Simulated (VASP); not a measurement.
# LaAl7 (a cell with a defect) in VASP: a series of runs, part 2 of 2

VASP 6.6.1. The steps go on from the part before.

**3. Single point, PBE**

Input file INCAR:

```
SYSTEM = LaAl7
ALGO     = Normal         ! electronic algorithm
EDIFF    = 1E-6           ! SCF threshold, eV
ENCUT    = 520            ! plane-wave cutoff, eV
GGA      = PE             ! functional
ISIF     = 2              ! what is computed and relaxed
ISMEAR   = -1             ! smearing method
LASPH    = .True.         ! aspherical terms in the spheres
LCHARG   = .False.        ! write CHGCAR
LREAL    = .False.        ! projectors in reciprocal space
LWAVE    = .False.        ! write WAVECAR
NBANDS   = 26             ! bands
NELM     = 100            ! most SCF steps
PREC     = Accurate       ! precision mode
SIGMA    = 0.05           ! smearing width, eV
```

Input file KPOINTS:

```
k-points
0
Gamma
  3 3 3
  0 0 0
```

Input file POSCAR:

```
LaAl7
1.0
    1.5057040000      2.5039480000     -4.6467740000
   -2.9079800000      4.9897640000      0.0230070000
    1.4541920000      2.5157900000      4.6368710000
Al La
7 1
Direct
    0.0361635633      0.1890909880      0.2784262252
    0.0456382715      0.6660957825      0.2805279396
    0.5205292681      0.1845909773      0.7812660703
    0.5234933186      0.6645111745      0.7971019106
    0.4546069341      0.3443716308      0.1984568308
    0.4735766265      0.8230813669      0.2256042754
    0.9429031266      0.3339741096      0.7200019131
    0.9583270448      0.8254630715      0.7109901842
```

Potentials or basis: VASP PAW PBE potentials, release 64 (Al, La).

On the command line:

```sh
cat potpaw_PBE.64/Al/POTCAR potpaw_PBE.64/La/POTCAR > POTCAR
mpirun -np 1 vasp_std > vasp.out
```

OUTCAR:

```text
SYSTEM = LaAl7
   EDIFF = 1E-6
   ENCUT = 520
   GGA = PE
   ISIF = 2
   ISMEAR = -1
   LASPH = .True.
   LREAL = .False.
   NELM = 100
   PREC = Accurate

 ion  position               nearest neighbor table
   1  0.036  0.189  0.278-   7 2.71   2 2.77   5 2.82   4 2.86   3 2.86   5 2.88   6 2.95   7 2.96
                             3 2.97   8 2.98   2 3.00   4 3.02
   2  0.046  0.666  0.281-   1 2.77   8 2.78   5 2.81   6 2.82   3 2.85   6 2.89   4 2.90   8 2.92
                             4 2.94   1 3.00   7 3.01   3 3.03
   3  0.521  0.185  0.781-   7 2.79   4 2.80   5 2.80   2 2.85   1 2.86   5 2.90   6 2.91   7 2.91
                             1 2.97   4 2.98   8 2.99   2 3.03
   4  0.523  0.665  0.797-   5 2.70   8 2.78   3 2.80   6 2.83   7 2.86   1 2.86   6 2.88   2 2.90
                             2 2.94   8 2.94   3 2.98   1 3.02
   5  0.455  0.344  0.198-   4 2.70   3 2.80   2 2.81   1 2.82   6 2.83   8 2.86   1 2.88   3 2.90
                             7 2.92   7 2.92   6 2.95   8 3.01
   6  0.474  0.823  0.226-   2 2.82   4 2.83   5 2.83   8 2.83   7 2.85   4 2.88   2 2.89   3 2.91
                             1 2.95   5 2.95   8 2.99   7 3.02
   7  0.943  0.334  0.720-   1 2.71   3 2.79   8 2.85   6 2.85   4 2.86   3 2.91   5 2.92   5 2.92
                             8 2.93   1 2.96   2 3.01   6 3.02
   8  0.958  0.825  0.711-   2 2.78   4 2.78   6 2.83   7 2.85   5 2.86   2 2.92   7 2.93   4 2.94
[... 206 lines left out ...]
      6       3.4832      2.00000
[... 395 lines left out ...]
     25      12.1566      0.00000
     26      12.5008      0.00000

------------------------ aborting loop because EDIFF is reached ----------------------------------------

  FORCE on cell =-STRESS in cart. coord.  units (eV):
  Direction    XX          YY          ZZ          XY          YZ          ZX
  --------------------------------------------------------------------------------------
  -------------------------------------------------------------------------------------
  Total        7.9162382     11.3757616     13.6309621      1.9122565      0.4726088     -0.2082971
  in kB       93.0471951    133.7103154    160.2178650     22.4765983      5.5550273     -2.4483165
  external PRESSURE =     128.9917918 kB  Pullay stress =       0.0000000 kB

 VOLUME and BASIS-vectors are now :
 -----------------------------------------------------------------------------
  energy-cutoff  :      520.00
  volume of cell :      136.31
      direct lattice vectors                 reciprocal lattice vectors
     1.505704000  2.503948000 -4.646774000     0.169313289  0.099166851 -0.106903341
    -2.907980000  4.989764000  0.023007000    -0.170940323  0.100793092 -0.001077063
     1.454192000  2.515790000  4.636871000     0.170523056  0.098878532  0.108536363

 POSITION                                       TOTAL-FORCE (eV/Angst)
 -----------------------------------------------------------------------------------
     -0.09054      1.73453      1.12733         0.130876     -0.125834     -0.608976
     -1.46033      4.14369      1.10403         0.185488      0.318365      0.775777
      1.38309      4.18995      1.20810         0.130072     -0.192492      0.846181
      0.01498      6.63189      1.27879         0.126311      0.357255     -0.817495
     -0.02833      3.35592     -1.18431         0.896048      0.047684      0.155781
     -1.35237      5.86037     -1.13557        -0.461944     -0.389471     -0.003195
      1.49556      5.83881     -1.03522        -0.072550     -0.444601     -0.426665
      0.07644      8.30717     -1.13737        -0.934301      0.429093      0.078591
 -----------------------------------------------------------------------------------
    total drift:                               -0.000400     -0.000224      0.000258

  FREE ENERGIE OF THE ION-ELECTRON SYSTEM (eV)
  ---------------------------------------------------
  free  energy   TOTEN  =       -30.2982076702 eV

  energy  without entropy=      -30.2575632077  energy(sigma->0) =      -30.27788544
```

OSZICAR:

```text
N       E                     dE             d eps       ncg     rms          rms(c)
DAV:   1     0.194948362400E+03    0.19495E+03   -0.11134E+04   728   0.128E+03
DAV:   2     0.368306931327E+01   -0.19127E+03   -0.17506E+03   852   0.242E+02
DAV:   3    -0.297110521092E+02   -0.33394E+02   -0.30755E+02  1036   0.912E+01
DAV:   4    -0.318049207399E+02   -0.20939E+01   -0.20300E+01  1288   0.273E+01
DAV:   5    -0.318579037356E+02   -0.52983E-01   -0.52838E-01  1064   0.355E+00    0.768E+00
DAV:   6    -0.303449578522E+02    0.15129E+01   -0.76744E+00  1264   0.203E+01    0.371E+00
DAV:   7    -0.303469357812E+02   -0.19779E-02   -0.10338E+00  1200   0.912E+00    0.263E+00
DAV:   8    -0.303083543720E+02    0.38581E-01   -0.35184E-01  1112   0.487E+00    0.475E-01
DAV:   9    -0.302984284797E+02    0.99259E-02   -0.53854E-02  1334   0.197E+00    0.298E-01
DAV:  10    -0.302981141144E+02    0.31437E-03   -0.11889E-02  1248   0.809E-01    0.148E-01
DAV:  11    -0.302982167260E+02   -0.10261E-03   -0.11222E-03  1160   0.163E-01    0.444E-02
DAV:  12    -0.302982088040E+02    0.79220E-05   -0.13899E-04  1216   0.930E-02    0.212E-02
DAV:  13    -0.302982085444E+02    0.25955E-06   -0.13314E-05  1280   0.285E-02    0.394E-03
DAV:  14    -0.302982076702E+02    0.87425E-06   -0.67726E-07   744   0.623E-03
   1 F= -.30298208E+02 E0= -.30277885E+02  d E =-.406445E-01
```

stdout:

```text
POSCAR found type information on POSCAR AlLa
 POSCAR found :  2 types and       8 ions
 scaLAPACK will be used
 LDA part: xc-table for (Slater+PW92), standard interpolation
 POSCAR, INCAR and KPOINTS ok, starting setup
 FFT: planning ... GRIDC
 FFT: planning ... GRID_SOFT
 FFT: planning ... GRID
 WAVECAR not read
 entering main loop
```

Wall time 2.2 min (1 thread of Intel Xeon Platinum 8375C at 2.90GHz (Ice Lake), shared host); peak memory 0.28 GiB.

What came out:

- Free energy: -30.2982 eV
- Pressure: 12.9 GPa
- Largest force: 1.031 eV/Å
- Band gap on the k mesh: none (metal or under the smearing width)

Forces in eV/Å, atoms in the order of the input:
```
Al   0.131 -0.126 -0.609
Al   0.185  0.318  0.776
Al   0.130 -0.192  0.846
Al   0.126  0.357 -0.817
Al   0.896  0.048  0.156
Al  -0.462 -0.389 -0.003
Al  -0.073 -0.445 -0.427
La  -0.934  0.429  0.079
```

Caveat: the k mesh is coarse (spacing up to 0.47 Å⁻¹), so the values aren't converged.

**4. Single point, PBE**

Input file INCAR:

```
ALGO = Normal
EDIFF = 1E-6
ENCUT = 520
GGA = PE
ISIF = 2
ISMEAR = -1
LASPH = T
LCHARG = T
LELF = T
LREAL = F
LVHAR = T
LWAVE = F
NBANDS = 26
NELM = 100
PREC = Accurate
SIGMA = 0.05
```

Input file KPOINTS:

```
k-points
0
Gamma
  3 3 3
```

Input file POSCAR:

```
LaAl7
1.0
    1.5057040000      2.5039480000     -4.6467740000
   -2.9079800000      4.9897640000      0.0230070000
    1.4541920000      2.5157900000      4.6368710000
Al La
7 1
Direct
    0.0395507877      0.1945665612      0.2685703741
    0.0400590435      0.6721646015      0.2824490547
    0.5035722726      0.1905684954      0.7729939293
    0.5274720062      0.6641893497      0.8041535337
    0.4588134128      0.3403312436      0.1965491894
    0.4728994269      0.8154979469      0.2262240205
    0.9400446504      0.3251152416      0.7214539964
    0.9574830211      0.8264626869      0.7129766562
```

On the command line:

```sh
cat potpaw_PBE.64/Al/POTCAR potpaw_PBE.64/La/POTCAR > POTCAR
mpirun -np 1 vasp_std > vasp.out
```

Wall time 2 min (1 thread of Intel Xeon Platinum 8375C at 2.90GHz (Ice Lake), shared host); peak memory 0.28 GiB.

The run converged. Its results:

| Item | Value |
| --- | --- |
| Free energy | -30.3719 eV |
| Pressure | 12.9 GPa |
| Largest force | 0.874 eV/Å |
| Band gap on the k mesh | none (metal or under the smearing width) |

Forces in eV/Å, atoms in the order of the input:
```
Al   0.298 -0.199 -0.260
Al   0.186  0.232  0.579
Al   0.262 -0.157  0.645
Al   0.026  0.217 -0.846
Al   0.799  0.084  0.279
Al  -0.374 -0.110  0.061
Al  -0.447 -0.070 -0.502
La  -0.749  0.002  0.044
```

Stress tensor (GPa, compression positive):
```
 9.18  2.59 -0.30
 2.59 13.35  1.17
-0.30  1.17 16.05
```

Levels at points of the mesh, in eV from the Fermi level:
| k point | band 13 | band 14 | band 15 | band 16 | band 17 | band 18 | band 19 | band 20 |
| --- | --- | --- | --- | --- | --- | --- | --- | --- |
| (0.00, 0.00, 0.00) | -3.61 | -2.16 | -1.86 | -0.38 | -0.26 | 0.20 | 1.83 | 2.63 |

Caveat: the k mesh is coarse (spacing up to 0.47 Å⁻¹), so the values aren't converged. The run has no spin-orbit coupling, so splittings on La are missing.

**5. Molecular dynamics, PBE**

Input file INCAR:

```
PREC = Accurate ; ENCUT = 520
EDIFF = 1E-5 ; ISMEAR = -1
SIGMA = 0.05 ; LREAL = False
LASPH = True ; NELM = 100
ALGO = Normal ; ISIF = 2
LWAVE = False ; LCHARG = True
GGA = PE ; IBRION = 0
NSW = 20 ; POTIM = 2.0
TEBEG = 300.0 ; TEEND = 300.0
ISYM = 0 ; NELMIN = 4
RANDOM_SEED = 366256 0 0 ; MDALGO = 3
LANGEVIN_GAMMA = 10 10
```

Input file KPOINTS:

```
Automatic mesh
0
Gamma
  3 3 3
```

Input file POSCAR:

```
LaAl7
1.0
    1.5057040000      2.5039480000     -4.6467740000
   -2.9079800000      4.9897640000      0.0230070000
    1.4541920000      2.5157900000      4.6368710000
Al La
7 1
Direct
    0.0456180000      0.1605730000      0.2929370000
    0.0433190000      0.6608860000      0.3002440000
    0.5392380000      0.1763370000      0.7947830000
    0.5316610000      0.6641080000      0.7788980000
    0.4738810000      0.3247310000      0.2258220000
    0.4608600000      0.8456630000      0.2047580000
    0.9479780000      0.3467810000      0.7013010000
    0.9562390000      0.8284650000      0.7063210000
```

On the command line:

```sh
cat potpaw_PBE.64/Al/POTCAR potpaw_PBE.64/La/POTCAR > POTCAR
mpirun -np 1 vasp_std > vasp.out
```

Run time: 12 min. Hardware: 1 thread of Intel Xeon Platinum 8375C at 2.90GHz (Ice Lake), shared host; peak memory 0.34 GiB.

The path:
| step | potential energy change (eV) | largest force (eV/Å) | pressure (GPa) | volume (Å³) | temperature (K) |
| --- | --- | --- | --- | --- | --- |
| 1 | 0.0000 | 1.5023 | 12.82 | 136.31 | 332 |
| 2 | -0.0210 | 1.4038 | 12.79 | 136.31 | 359 |
| 3 | -0.0456 | 1.2878 | 12.74 | 136.31 | 418 |
| 4 | -0.0648 | 1.2427 | 12.71 | 136.31 | 490 |
| 5 | -0.0848 | 1.1859 | 12.68 | 136.31 | 530 |
| 6 | -0.1022 | 1.1095 | 12.65 | 136.31 | 497 |
| 7 | -0.1180 | 1.0769 | 12.63 | 136.31 | 479 |
| 8 | -0.1300 | 1.0853 | 12.63 | 136.31 | 499 |
| 9 | -0.1397 | 1.0754 | 12.63 | 136.31 | 515 |
| 10 | -0.1485 | 1.0363 | 12.64 | 136.31 | 521 |
| 11 | -0.1574 | 0.9652 | 12.66 | 136.31 | 545 |
| 12 | -0.1631 | 0.8665 | 12.70 | 136.31 | 574 |
| 13 | -0.1660 | 0.7636 | 12.75 | 136.31 | 599 |
| 14 | -0.1616 | 0.8009 | 12.82 | 136.31 | 598 |
| 15 | -0.1506 | 0.8483 | 12.91 | 136.31 | 570 |
| 16 | -0.1314 | 0.8919 | 13.02 | 136.31 | 551 |
| 17 | -0.1082 | 0.9563 | 13.14 | 136.31 | 535 |
| 18 | -0.0810 | 1.0063 | 13.27 | 136.31 | 532 |
| 19 | -0.0486 | 1.0660 | 13.41 | 136.31 | 510 |
| 20 | -0.0165 | 1.1348 | 13.55 | 136.31 | 429 |

Caveat: the k mesh is coarse (spacing up to 0.47 Å⁻¹), so the values aren't converged.
